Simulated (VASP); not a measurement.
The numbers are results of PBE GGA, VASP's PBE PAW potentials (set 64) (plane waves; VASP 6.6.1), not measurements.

The input files of a VASP run:

INCAR:
```
# general
SYSTEM     = CrC31Si31
PREC       = Normal
ENCUT      = 400
LREAL      = Auto
LASPH      = .TRUE.
ISYM       = 0
NELECT     = 259.0

# electronic loop
EDIFF      = 1E-6
NELM       = 100
NELMIN     = 4
ALGO       = Fast
LMAXMIX    = 4

# smearing
ISMEAR     = 0
SIGMA      = 0.05

# functional
GGA        = PE

# spin
ISPIN      = 2
MAGMOM     = 63*0.0159
NUPDOWN    = 1

# output
LWAVE      = .TRUE.
LCHARG     = .FALSE.
LORBIT     = 11

# other
LHYPERFINE = .TRUE.
```

### POSCAR
```
CrC31Si31
8.7583310
  1.0000000497   0.0000000000   0.0000000000
  0.0000000000   1.0000000497   0.0000000000
  0.0000000000   0.0000000000   1.0000000497
Si C Cr
31 31 1
Direct
  0.4984558862   0.0003985270   0.0000335636
  0.7498292855   0.2502015676   0.9992809014
  0.7498498732   0.9996291913   0.2497754282
  0.9998643842   0.0002228981   0.9998155412
  0.2489110428   0.2488127400   0.9993873353
  0.4993924594   0.5006465731   0.9985614265
  0.7513069011   0.7511656569   0.9993409673
  0.2489037781   0.9998163816   0.2483568911
  0.4932407939   0.2436162641   0.2432974768
  0.7565789904   0.5070375247   0.2431122188
  0.4994502629   0.9990232259   0.5002539452
  0.7565109080   0.2435805328   0.5065193851
  0.7512881184   0.9997699582   0.7507924007
  0.9996574509   0.5016070767   0.9999611104
  0.2496961085   0.7503497184   0.0000628229
  0.0003896827   0.2501915544   0.2498146945
  0.2490992343   0.5004615845   0.2499804613
  0.4995119693   0.7510178921   0.2499877543
  0.9996466977   0.0003446348   0.5012040132
  0.2490139794   0.2503358163   0.5001782250
  0.7496167435   0.7509301154   0.5001069660
  0.2497073461   0.0004196462   0.7500150051
  0.4995242667   0.2503884444   0.7506269114
  0.7496776985   0.5004735533   0.7505910125
  0.0003174265   0.7511728555   0.2482831279
  0.0010924983   0.5006017649   0.5002929991
  0.2504302076   0.7496406350   0.5023992326
  0.0003090573   0.2487474087   0.7508042660
  0.2504213905   0.5028161454   0.7492465456
  0.4972996062   0.7495157337   0.7492611510
  0.9995521451   0.7503636329   0.7500059052
  0.6256362300   0.1260247896   0.1256899833
  0.8740070731   0.3744198554   0.1256259707
  0.8740340262   0.1259959097   0.3740344916
  0.1242309802   0.1251931206   0.1247912309
  0.3754189570   0.3765976546   0.1252110013
  0.6234670621   0.6247621207   0.1251879497
  0.8749048235   0.8758355689   0.1247420558
  0.3753268277   0.1256024069   0.3762415338
  0.8745268710   0.6246854005   0.3761852634
  0.6234305273   0.1256016276   0.6243429243
  0.8745490622   0.3765734256   0.6243715128
  0.8748807027   0.1251697092   0.8754537355
  0.1241408992   0.6255085277   0.1246980091
  0.3744641568   0.8759415964   0.1246784041
  0.1247001858   0.3751053396   0.3747098994
  0.3717047746   0.6283121518   0.3723019577
  0.6249385833   0.8753125820   0.3747118699
  0.1241025195   0.1249866436   0.6251721887
  0.3716435560   0.3727225713   0.6279397269
  0.6273126629   0.6281677738   0.6278376190
  0.8749194774   0.8759032125   0.6251115166
  0.3745114533   0.1250940462   0.8755427737
  0.6249148252   0.3750962288   0.8749144635
  0.8749267173   0.6255566366   0.8755470263
  0.1241590621   0.8759374997   0.3759163887
  0.1239396032   0.6257238249   0.6252611028
  0.3744222514   0.8760818347   0.6252948972
  0.1241672434   0.3763374712   0.8755157619
  0.3743615960   0.6256659435   0.8757138680
  0.6237079879   0.8758843781   0.8755057030
  0.1244788116   0.8755528431   0.8751576268
  0.5029092967   0.4968500515   0.4965688581
```

File KPOINTS:
```
Automatic
0
G
1 1 1
```

POTCAR, in this order: Si C Cr_pv (PBE.64 set). Program: vasp_gam. Read from the step before: WAVECAR.

What VASP printed:

**OUTCAR**
```
 ion  position               nearest neighbor table
   1  0.498  0.000  0.000-  45 1.89  53 1.89  61 1.89  32 1.91   9 3.01   8 3.08   5 3.08  22 3.09
                            15 3.09  18 3.09  23 3.09   3 3.10   2 3.10  30 3.11  13 3.11   7 3.11
   2  0.750  0.250  0.999-  43 1.89  54 1.89  33 1.89  32 1.90  13 3.09  23 3.09  24 3.09  28 3.09
                             4 3.10   9 3.10   6 3.10  10 3.10   3 3.10  16 3.10   1 3.10  14 3.10
   3  0.750  1.000  0.250-  38 1.89  48 1.89  32 1.89  34 1.90   7 3.09  25 3.09  18 3.09  21 3.09
                             4 3.10   9 3.10  11 3.10  12 3.10   2 3.10  16 3.10   1 3.10  19 3.10
   4  1.000  0.000  1.000-  62 1.89  38 1.89  43 1.89  35 1.89  25 3.08  28 3.08   8 3.08  13 3.08
                             7 3.08   5 3.08  22 3.09  31 3.09  15 3.09  16 3.10   3 3.10   2 3.10
   5  0.249  0.249  0.999-  53 1.89  35 1.89  59 1.90  36 1.92   9 3.02  28 3.08   4 3.08  22 3.08
                             1 3.08   8 3.08  16 3.09  23 3.09  14 3.11  17 3.11   6 3.11  29 3.12
   6  0.499  0.501  0.999-  60 1.89  36 1.89  54 1.89  37 1.90  30 3.09  23 3.09  24 3.09  29 3.09
                            15 3.09   2 3.10  17 3.11  18 3.11  10 3.11   9 3.11   5 3.11   7 3.11
   7  0.751  0.751  0.999-  55 1.89  38 1.89  61 1.90  37 1.92  10 3.02  13 3.08  31 3.08   4 3.08
                            14 3.08  25 3.08   3 3.09  24 3.09   1 3.11   6 3.11  18 3.11  30 3.12
   8  0.249  1.000  0.248-  45 1.89  35 1.89  56 1.90  39 1.92   9 3.02  25 3.08   4 3.08  15 3.08
                             1 3.08   5 3.08  16 3.09  18 3.09  19 3.11  20 3.11  11 3.11  27 3.12
   9  0.493  0.244  0.243-  32 1.86  39 1.87  36 1.87   1 3.01   8 3.02   5 3.02   3 3.10   2 3.10
                            17 3.10  20 3.10  11 3.11   6 3.11  63 3.14
  10  0.757  0.507  0.243-  33 1.86  40 1.87  37 1.87  14 3.01  25 3.02   7 3.02  16 3.10   2 3.10
                            21 3.10  18 3.10  26 3.11   6 3.11  63 3.14
  11  0.499  0.999  0.500-  58 1.89  41 1.89  39 1.89  48 1.89  21 3.09  18 3.09  27 3.09  30 3.09
                            22 3.09   3 3.10  23 3.11  20 3.11   9 3.11  12 3.11  13 3.11   8 3.11
  12  0.757  0.244  0.507-  34 1.86  42 1.87  41 1.87  19 3.01  28 3.02  13 3.02  16 3.10   3 3.10
                            24 3.10  23 3.10  26 3.11  11 3.11  63 3.14
...
```

File OSZICAR:
```
       N       E                     dE             d eps       ncg     rms          rms(c)
DAV:   1    -0.477651142349E+03   -0.47765E+03   -0.91904E-05   816   0.300E-02    0.393E-02
RMM:   2    -0.477651232795E+03   -0.90446E-04   -0.28634E-04   703   0.331E-02    0.104E-01
RMM:   3    -0.477651123487E+03    0.10931E-03   -0.10083E-04   656   0.245E-02    0.389E-03
RMM:   4    -0.477651124548E+03   -0.10608E-05   -0.44689E-06   505   0.349E-03    0.143E-03
RMM:   5    -0.477651124655E+03   -0.10744E-06   -0.67270E-07   434   0.154E-03
   1 F= -.47765112E+03 E0= -.47765112E+03  d E =-.335347E-13  mag=     1.0000
```

OUTCAR:
```
------------------------ aborting loop because EDIFF is reached ----------------------------------------
  FORCE on cell =-STRESS in cart. coord.  units (eV):
  Direction    XX          YY          ZZ          XY          YZ          ZX
  --------------------------------------------------------------------------------------
  Total      -15.3792599    -15.4130539    -15.4175094     -1.5848021      1.5810342     -1.6201306
  in kB      -36.6759939    -36.7565848    -36.7672100     -3.7793882      3.7704025     -3.8636384
  external PRESSURE =     -36.7332629 kB  Pullay stress =       0.0000000 kB
  volume of cell :      671.84
      direct lattice vectors                 reciprocal lattice vectors
     8.758331436  0.000000000  0.000000000     0.114176999  0.000000000  0.000000000
     0.000000000  8.758331436  0.000000000     0.000000000  0.114176999  0.000000000
     0.000000000  0.000000000  8.758331436     0.000000000  0.000000000  0.114176999
 POSITION                                       TOTAL-FORCE (eV/Angst)
 -----------------------------------------------------------------------------------
      4.36564      0.00349      0.00029        -0.003904      0.005526     -0.002777
      6.56725      2.19135      8.75203         0.003055     -0.003739     -0.006670
      6.56743      8.75508      2.18762         0.006393     -0.005587      0.011308
      8.75714      0.00195      8.75672        -0.010953      0.010928      0.015784
      2.18005      2.17918      8.75297         0.000074     -0.016142      0.006929
      4.37384      4.38483      8.74573         0.004343      0.003713      0.007631
      6.58019      6.57896      8.75256         0.002670      0.007156      0.009416
      2.17998      8.75672      2.17519        -0.005915      0.003356     -0.002741
      4.31997      2.13367      2.13088         0.001898     -0.000193     -0.000334
      6.62637      4.44080      2.12926         0.000360     -0.018222     -0.001639
      4.37435      8.74978      4.38139        -0.004584     -0.005455      0.000756
      6.62577      2.13336      4.43626        -0.001120     -0.005665     -0.001828
      6.58003      8.75632      6.57569         0.006167      0.000469     -0.003275
      8.75533      4.39324      8.75799        -0.005535      0.000026      0.008719
      2.18692      6.57181      0.00055        -0.005763      0.001553      0.007545
      0.00341      2.19126      2.18796         0.005488     -0.000789      0.002356
      2.18169      4.38321      2.18941        -0.014647      0.010137      0.004333
      4.37489      6.57766      2.18948        -0.006230      0.005363      0.001372
      8.75524      0.00302      4.38971        -0.002285      0.002662     -0.001472
      2.18095      2.19252      4.38073        -0.011156      0.000715      0.001157
      6.56539      6.57689      4.38010         0.007836      0.008564      0.007170
      2.18702      0.00368      6.56888         0.000586      0.003726     -0.003410
      4.37500      2.19298      6.57424        -0.009869     -0.002747      0.004864
      6.56593      4.38331      6.57392        -0.000180      0.007384      0.009049
      0.00278      6.57902      2.17455        -0.004141      0.003751      0.007282
      0.00957      4.38444      4.38173        -0.001350      0.007209     -0.008540
      2.19335      6.56560      4.40018         0.005717     -0.002870     -0.011543
      0.00271      2.17861      6.57579        -0.001991     -0.013720      0.000077
      2.19327      4.40383      6.56215        -0.003413     -0.006784     -0.011030
      4.35551      6.56451      6.56228         0.007089      0.007181     -0.018523
      8.75441      6.57193      6.56880        -0.001954      0.004959     -0.006842
      5.47953      1.10377      1.10083         0.002204      0.010509      0.001044
      7.65484      3.27929      1.10027        -0.008328     -0.001691      0.005265
      7.65508      1.10351      3.27592        -0.011429      0.010501     -0.006321
      1.08806      1.09648      1.09296         0.006337      0.014284      0.004183
      3.28804      3.29837      1.09664        -0.000146      0.000788     -0.007396
      5.46053      5.47187      1.09644        -0.009143     -0.007416     -0.010741
      7.66271      7.67086      1.09253        -0.012713     -0.006933      0.009327
      3.28724      1.10007      3.29525         0.009616     -0.008475      0.001422
      7.65940      5.47120      3.29476         0.003599      0.002607      0.009507
      5.46021      1.10006      5.46820         0.003349     -0.002528     -0.005567
      7.65959      3.29815      5.46845         0.000287      0.002875     -0.006665
      7.66250      1.09628      7.66751        -0.013390      0.015582     -0.005482
      1.08727      5.47841      1.09215        -0.004933     -0.006405     -0.010344
      3.27968      7.67179      1.09197         0.012871      0.006039     -0.000446
      1.09217      3.28530      3.28183        -0.001801     -0.001932      0.002873
      3.25551      5.50297      3.26074         0.017048     -0.015094      0.012732
      5.47342      7.66628      3.28185        -0.003443      0.010573     -0.003706
      1.08693      1.09467      5.47547        -0.006909      0.006751     -0.003833
      3.25498      3.26443      5.49970         0.019271      0.003071     -0.008037
      5.49421      5.50170      5.49881        -0.010249     -0.011455     -0.005614
      7.66283      7.67145      5.47493         0.001315      0.007083      0.000901
      3.28010      1.09562      7.66829         0.001660     -0.000674      0.010116
      5.47321      3.28522      7.66279         0.000800      0.005162      0.007773
      7.66290      5.47883      7.66833         0.004808     -0.009393      0.001584
      1.08743      7.67175      3.29240        -0.003655     -0.000969     -0.002417
      1.08550      5.48030      5.47624         0.003954     -0.013159      0.002169
      3.27931      7.67302      5.47654         0.008346     -0.005674     -0.004199
      1.08750      3.29609      7.66806        -0.003408      0.003231      0.003014
      3.27878      5.47979      7.66979         0.008251     -0.006714     -0.003074
      5.46264      7.67129      7.66797         0.001472      0.002887      0.005478
      1.09023      7.66838      7.66492         0.009618     -0.010450     -0.005149
      4.40465      4.35158      4.34911         0.018055     -0.005446     -0.013523
 -----------------------------------------------------------------------------------
    total drift:                               -0.063664      0.065118      0.028319
  FREE ENERGIE OF THE ION-ELECTRON SYSTEM (eV)
  ---------------------------------------------------
  free  energy   TOTEN  =      -477.6511246555 eV

  energy  without entropy=     -477.6511246555  energy(sigma->0) =     -477.65112466

 total charge

# of ion       s       p       d       tot
------------------------------------------
    1        0.699   0.955   0.000   1.654
    2        0.697   0.960   0.000   1.657
    3        0.697   0.960   0.000   1.657
    4        0.696   0.962   0.000   1.658
    5        0.699   0.951   0.000   1.650
    6        0.697   0.962   0.000   1.659
    7        0.699   0.951   0.000   1.650
    8        0.699   0.951   0.000   1.650
    9        0.726   0.907   0.000   1.633
   10        0.726   0.908   0.000   1.634
   11        0.697   0.962   0.000   1.659
   12        0.726   0.907   0.000   1.633
   13        0.699   0.951   0.000   1.650
   14        0.699   0.955   0.000   1.654
   15        0.696   0.959   0.000   1.655
   16        0.697   0.960   0.000   1.657
   17        0.698   0.959   0.000   1.656
   18        0.698   0.958   0.000   1.656
   19        0.699   0.955   0.000   1.654
   20        0.698   0.959   0.000   1.656
   21        0.698   0.958   0.000   1.656
...
```
(Selected blocks of OUTCAR.)

At this cut-off the stress carries a Pulay error, which pulls relaxed volumes low. The cell is charged, with a uniform compensating background.  The supercell is sampled at Γ alone, which is coarse: total energies, pressure and levels can be off, energies of defects by several tenths of an eV.

The cell is a supercell with a defect, built from SiC (zinc blende): Cr_Si-vac_C, charge +1.
